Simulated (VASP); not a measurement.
# HCl in VASP: notebook, part 3 of 3

VASP 6.6.1. Earlier steps stand in the parts before.

## Step 4: Molecular dynamics, PBE+D3(BJ)

File INCAR:

```
PREC = Accurate
ENCUT = 520
EDIFF = 1E-5
ISMEAR = -1
SIGMA = 0.02
LREAL = Auto
LASPH = T
NELM = 60
ALGO = Normal
ISIF = 2
LWAVE = F
LCHARG = T
GGA = PE
IVDW = 12
NBANDS = 56
IBRION = 0
NSW = 40
POTIM = 0.5
TEBEG = 500.0
TEEND = 500.0
ISYM = 0
NELMIN = 4
RANDOM_SEED = 719535 0 0
MDALGO = 3
LANGEVIN_GAMMA = 20 20
```

File KPOINTS:

```
Automatic mesh
0
Gamma
  1 1 1
```

File POSCAR:

```
HCl
1.0
    7.9895700000      0.0000000000      0.0000000000
    0.0000000000      7.9895700000      0.0000000000
    0.0000000000      0.0000000000      7.9895700000
Cl H
10 10
Direct
    0.4521299600      0.1926926600      0.3469046500
    0.5083501700      0.7709119900      0.5507239800
    0.5774882300      0.4598617700      0.9409333500
    0.0971779000      0.9333649400      0.4392733900
    0.0474252400      0.5413962800      0.6851615200
    0.8177071700      0.8331416700      0.0357714900
    0.9188460800      0.2808968100      0.2562287300
    0.3010756600      0.8096791400      0.0650573800
    0.1594569600      0.1762846200      0.9002048800
    0.7639814000      0.1556395100      0.6824150100
    0.5733413500      0.2365761000      0.2489569400
    0.5166431400      0.9105269900      0.4687399600
    0.6585270000      0.3605205400      0.8377532200
    0.0055939500      1.0558913600      0.3753690300
   -0.0010978100      0.6885805200      0.6386118000
    0.7481511800      0.6937331600     -0.0108916900
    1.0043467300      0.2504958700      0.1178198400
    0.2230516000      0.8413341700      0.2065241700
    0.2084218400      0.0280931500      0.9583513500
    0.9030149600      0.1359161700      0.7668437800
```

Potentials or basis: VASP PAW PBE potentials, release 64 (Cl, H).

Run with:

```
$ cat potpaw_PBE.64/Cl/POTCAR potpaw_PBE.64/H/POTCAR > POTCAR
$ mpirun -np 1 vasp_gam > vasp.out
```

OUTCAR:

```text
PREC = Accurate
   ENCUT = 520
   EDIFF = 1E-5
   ISMEAR = -1
   LREAL = Auto
   LASPH = T
   NELM = 60
   ISIF = 2
   GGA = PE
   IVDW = 12
   IBRION = 0
   NSW = 40
   POTIM = 0.5
   TEBEG = 500.0
   ISYM = 0
   NELMIN = 4
 IVDW          = 12

 ion  position               nearest neighbor table
   1  0.452  0.193  0.347-  11 1.29
   2  0.508  0.771  0.551-  12 1.30
   3  0.577  0.460  0.941-  13 1.31
   4  0.097  0.933  0.439-  14 1.32
   5  0.047  0.541  0.685-  15 1.29
   6  0.818  0.833  0.036-  16 1.30
[... 12 lines left out ...]
  19  0.208  0.028  0.958-   9 1.33
  20  0.903  0.136  0.767-  10 1.31

IMPORTANT INFORMATION: All symmetrisations will be switched off!
NOSYMM: (Re-)initialisation of all symmetry stuff for point group C_1.

----------------------------------------------------------------------------------------

                                     Primitive cell

  volume of cell :     510.0000

  direct lattice vectors                    reciprocal lattice vectors
     7.989570000  0.000000000  0.000000000     0.125163181  0.000000000  0.000000000
     0.000000000  7.989570000  0.000000000     0.000000000  0.125163181  0.000000000
     0.000000000  0.000000000  7.989570000     0.000000000  0.000000000  0.125163181

  length of vectors
     7.989570000  7.989570000  7.989570000     0.125163181  0.125163181  0.125163181

  position of ions in fractional coordinates (direct lattice)
     0.452129960  0.192692660  0.346904650
     0.508350170  0.770911990  0.550723980
     0.577488230  0.459861770  0.940933350
     0.097177900  0.933364940  0.439273390
     0.047425240  0.541396280  0.685161520
     0.817707170  0.833141670  0.035771490
[... 12 lines left out ...]
     0.208421840  0.028093150  0.958351350
     0.903014960  0.135916170  0.766843780

  ion indices of the primitive-cell ions
   primitive index   ion index
                 1           1
                 2           2
                 3           3
                 4           4
                 5           5
                 6           6
[... 12 lines left out ...]
                19          19
                20          20

----------------------------------------------------------------------------------------

 KPOINTS: Automatic mesh

Automatic generation of k-mesh.
 Grid dimensions read from file:
 generate k-points for:    1    1    1

 Generating k-lattice:

  Cartesian coordinates                     Fractional coordinates (reciprocal lattice)
     0.125163181  0.000000000  0.000000000     1.000000000  0.000000000  0.000000000
     0.000000000  0.125163181  0.000000000     0.000000000  1.000000000  0.000000000
     0.000000000  0.000000000  0.125163181     0.000000000  0.000000000  1.000000000

  Length of vectors
     0.125163181  0.125163181  0.125163181

  Shift w.r.t. Gamma in fractional coordinates (k-lattice)
     0.000000000  0.000000000  0.000000000

 Subroutine IBZKPT returns following result:
 ===========================================

 Found      1 irreducible k-points:

 Following reciprocal coordinates:
            Coordinates               Weight
  0.000000  0.000000  0.000000      1.000000
   k-points           NKPTS =      1   k-points in BZ     NKDIM =      1   number of bands    NBANDS=     56
   number of dos      NEDOS =    301   number of ions     NIONS =     20
   total plane-waves  NPLWV = 216000
   dimension x,y,z NGX =    60 NGY =   60 NGZ =   60
   dimension x,y,z NGXF=   120 NGYF=  120 NGZF=  120
   ions per type =              10  10
   NGX,Y,Z   is equivalent  to a cutoff of  12.48, 12.48, 12.48 a.u.
   NGXF,Y,Z  is equivalent  to a cutoff of  24.97, 24.97, 24.97 a.u.
 SYSTEM =  unknown system
   PREC   = accura    normal or accurate (medium, high low for compatibility)
   ISTART =      0    job   : 0-new  1-cont  2-samecut
   ICHARG =      2    charge: 1-file 2-atom 10-const
   ISPIN  =      1    spin polarized calculation?
   LNONCOLLINEAR =      F non collinear calculations
   LSORBIT =      F    spin-orbit coupling
   LASPH  =      T    aspherical Exc in radial PAW
   ENCUT  =  520.0 eV  38.22 Ry    6.18 a.u.  14.86 14.86 14.86*2*pi/ulx,y,z
   NELM   =     60;   NELMIN=  4; NELMDL= -5     # of ELM steps
   EDIFF  = 0.1E-04   stopping-criterion for ELM
   LREAL  =      T    real-space projection
   EDIFFG = 0.1E-03   stopping-criterion for IOM
   NSW    =     40    number of steps for IOM
   IBRION =      0    ionic relax: 0-MD 1-quasi-New 2-CG
   NFREE  =      0    steps in history (QN), initial steepest desc. (CG)
   ISIF   =      2    stress and relaxation
   ISYM   =      0    0-nonsym 1-usesym 2-fastsym
   POTIM  = 0.5000    time-step for ionic-motion
   TEBEG  =  500.0;   TEEND  = 500.0 temperature during run
   PSTRESS=    0.0 pullay stress
   NELECT =      80.0000    total number of electrons
   NUPDOWN=      -1.0000    fix difference up-down
   EMIN   =  10.00;   EMAX   =-10.00  energy-range for DOS
   EFERMI =   0.00;   METHOD = LEGACY
   ISMEAR =    -1;   SIGMA  =   0.02  broadening in eV -4-tet -1-fermi 0-gaus
   EFERMI_NEDOS =   21; number of points for ismear=-14 and -15
   IALGO  =     38    algorithm
   IMIX   =      4    mixing-type and parameters
     AMIX     =   0.40;   BMIX     =  1.00
     AMIX_MAG =   1.60;   BMIX_MAG =  1.00
  volume/ion in A,a.u.               =      25.50       172.08
  Fermi-wavevector in a.u.,A,eV,Ry     =   0.882907  1.668452 10.606068  0.779524
  Thomas-Fermi vector in A             =   2.003601
   LORBIT       =      0    0 simple, 1 ext, 2 COOP (PROOUT), +10 PAW based schemes
   GGA     = PE    functional components
   LHFCALC =     F    Hartree Fock is set to
   AEXX    =    0.0000 exact exchange contribution
   IVDW    =    12    specifies the selected vdW correction
   LEPSILON=     F    determine dielectric tensor
   LRPA    =     F    only Hartree local field effects (RPA)
 molecular dynamics for ions
 non-spin polarized calculation
  energy-cutoff  :      520.00
  volume of cell :      510.00
 maximum number of plane-waves:      6807
 NGX is ok and might be reduce to    60
   NGX = 29   NGY = 29   NGZ = 29

--------------------------------------- Ionic step        1  -------------------------------------------

 number of electron      79.9999990 magnetization

 Free energy of the ion-electron system (eV)
  ---------------------------------------------------
  ext. energy  EPLUGINS =         0.00000000
  ---------------------------------------------------
  free energy    TOTEN  =       -61.97559396 eV

  energy without entropy =      -61.97559396  energy(sigma->0) =      -61.97559396

------------------------ aborting loop because EDIFF is reached ----------------------------------------

 Edisp (eV)   -1.23654

 E8    (eV) :    -0.3671
[... 185 lines left out ...]
  ENERGY OF THE ELECTRON-ION-THERMOSTAT SYSTEM (eV)
  ---------------------------------------------------
% ion-electron   TOTEN  =       -63.184240  see above
  kinetic energy EKIN   =         1.273548
  kin. lattice  EKIN_LAT=         0.000000  (temperature  492.63 K)
  nose potential ES     =         0.000000
  nose kinetic   EPS    =         0.000000
  ---------------------------------------------------
  total energy   ETOTAL =       -61.910692 eV

[... ionic steps 4 to 37 ...]

--------------------------------------- Ionic step       38  -------------------------------------------

 number of electron      80.0000003 magnetization

------------------------ aborting loop because EDIFF is reached ----------------------------------------
[... 131 lines left out ...]
--------------------------------------- Ionic step       40  -------------------------------------------

 number of electron      80.0000003 magnetization

 Free energy of the ion-electron system (eV)
  ---------------------------------------------------
  ext. energy  EPLUGINS =         0.00000000
  ---------------------------------------------------
  free energy    TOTEN  =       -61.58292072 eV

  energy without entropy =      -61.58292072  energy(sigma->0) =      -61.58292072

 E-fermi :  -3.0318     XC(G=0):  -6.0989

 val. band max:       -3.5628999150   @ k =   0.0000   0.0000   0.0000
 cond. band min:       1.8014642486   @ k =   0.0000   0.0000   0.0000
 fundamental gap:      5.3643641636
 Fermi energy:        -3.0318024343

 k-point     1 :       0.0000    0.0000    0.0000
  band No.  band energies     occupation
      1     -17.9728      2.00000
      2     -17.7253      2.00000
      3     -17.6633      2.00000
      4     -17.4996      2.00000
      5     -17.4300      2.00000
      6     -17.4074      2.00000
[... 44 lines left out ...]
     51       4.7926      0.00000
     52       5.0357      0.00000
 [bands above 52 left out]

------------------------ aborting loop because EDIFF is reached ----------------------------------------

 Edisp (eV)   -1.23844

 E8    (eV) :    -0.3672
[... 49 lines left out ...]
  ENERGY OF THE ELECTRON-ION-THERMOSTAT SYSTEM (eV)
  ---------------------------------------------------
% ion-electron   TOTEN  =       -62.821365  see above
  kinetic energy EKIN   =         0.821401
  kin. lattice  EKIN_LAT=         0.000000  (temperature  317.73 K)
  nose potential ES     =         0.000000
  nose kinetic   EPS    =         0.000000
  ---------------------------------------------------
  total energy   ETOTAL =       -61.999964 eV
```

Run time: 5.4 min. Hardware: 1 thread of AMD EPYC 9R45 (Zen 5), shared host; peak memory 0.51 GiB.

What came out:

```yaml
Dispersion_energy_per_atom: -0.062 eV
```

The path:
```tsv
step	potential energy change (eV)	largest force (eV/Å)	pressure (GPa)	volume (Å³)	temperature (K)
1	0.0000	0.2914	-0.26	510.00	494
2	0.0070	0.4024	-0.24	510.00	495
3	0.0279	0.6362	-0.23	510.00	493
4	0.0550	0.7899	-0.22	510.00	482
5	0.0906	1.0879	-0.21	510.00	472
6	0.1314	1.3449	-0.24	510.00	457
7	0.1645	1.4712	-0.28	510.00	443
8	0.1894	1.4808	-0.37	510.00	436
9	0.1989	1.3544	-0.44	510.00	431
10	0.1932	1.3743	-0.50	510.00	435
11	0.1809	1.3929	-0.56	510.00	449
12	0.1667	1.3460	-0.58	510.00	460
13	0.1586	1.2715	-0.56	510.00	467
14	0.1582	1.1269	-0.52	510.00	476
15	0.1720	0.9641	-0.45	510.00	477
16	0.1995	1.1201	-0.40	510.00	471
17	0.2374	1.3519	-0.34	510.00	464
18	0.2812	1.5240	-0.25	510.00	457
19	0.3250	1.6458	-0.18	510.00	428
20	0.3605	1.6884	-0.09	510.00	386
21	0.3805	1.6651	-0.03	510.00	372
22	0.3910	1.6111	0.00	510.00	370
23	0.3913	1.5557	-0.03	510.00	370
24	0.3797	1.4558	-0.08	510.00	380
25	0.3622	1.2956	-0.15	510.00	395
26	0.3494	1.1405	-0.20	510.00	405
27	0.3386	0.9207	-0.26	510.00	400
28	0.3331	0.7952	-0.28	510.00	382
29	0.3419	0.8103	-0.34	510.00	370
30	0.3580	0.8952	-0.37	510.00	367
31	0.3814	0.9384	-0.39	510.00	353
32	0.4028	0.9607	-0.39	510.00	333
33	0.4158	1.1152	-0.34	510.00	316
34	0.4174	1.2017	-0.25	510.00	301
35	0.4135	1.2400	-0.16	510.00	295
36	0.4069	1.2399	-0.07	510.00	300
37	0.3982	1.1980	0.00	510.00	298
38	0.3948	1.1128	0.07	510.00	302
39	0.3942	0.9715	0.14	510.00	304
40	0.3908	1.0920	0.19	510.00	318
```

Caveat: the k points lie up to 0.79 Å⁻¹ apart.

## Step 5: Summary

```tsv
task	cell	pressure (GPa)	largest force (eV/Å)
single point	as given, atomic positions A	-0.4	1.63
single point	as given, atomic positions B	-0.4	2.95
molecular dynamics	as given, atomic positions C	-	-
```

Alike in all rows: level PBE+D3(BJ); potentials or basis VASP PAW PBE potentials, release 64 (Cl, H); no spin polarisation; k mesh 1 × 1 × 1; cutoff (eV) 520; smearing fermi-dirac 0.02 eV.

Caveats: all runs use coarse meshes.

Absolute energies hang on the potentials; compare differences alone.
